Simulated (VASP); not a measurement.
The system is OC3ClH7, in a box.

```
CELL_PARAMETERS angstrom
15.18937 0.00000 0.00000
0.00000 15.68937 0.00000
0.00000 0.00000 16.18937
ATOMIC_POSITIONS crystal
O 0.56470 0.62359 0.55289
C 0.55469 0.55203 0.49899
C 0.47407 0.49805 0.52047
C 0.46818 0.41921 0.46638
Cl 0.37218 0.35656 0.48919
H 0.51209 0.65875 0.54825
H 0.61537 0.51450 0.50670
H 0.55164 0.57288 0.43370
H 0.41396 0.53661 0.51254
H 0.47765 0.47965 0.58597
H 0.46389 0.43572 0.40060
H 0.52505 0.37710 0.47565
```

Base run:

| Item | Value |
| --- | --- |
| Program | VASP 6.6.1 |
| Functional | rev-vdW-DF2 |
| Potentials or basis | VASP PAW PBE potentials, release 64 (O, C, Cl, H) |
| Cutoff | 400 eV |
| k mesh | 1 × 1 × 1 |
| Occupations | gaussian, width 0.01 eV |
| Spin | no spin polarisation |

Its results: gap between the frontier levels 5.47 eV; largest force 0.106 eV/Å.

Problem. The run is repeated on the same cell with these changes: functional from rev-vdW-DF2 to PBE. What comes out?

Solution. Gap between the frontier levels 5.60 eV; largest force 0.027 eV/Å.

Caveats: the PAW data sets were made with another functional, which shifts forces and pressure a little (some runs).

Wall time of the runs with 12 atoms in the input: PBE single point, 86 s; rev-vdW-DF2 single point, 12 min. They ran on 4 MPI ranks of Intel Xeon 6975P-C (Granite Rapids). Launch command: `mpirun -np 4 vasp_gam > vasp.out`. Each time covers all that its run computed. The hosts were shared with other jobs, which can slow a run.
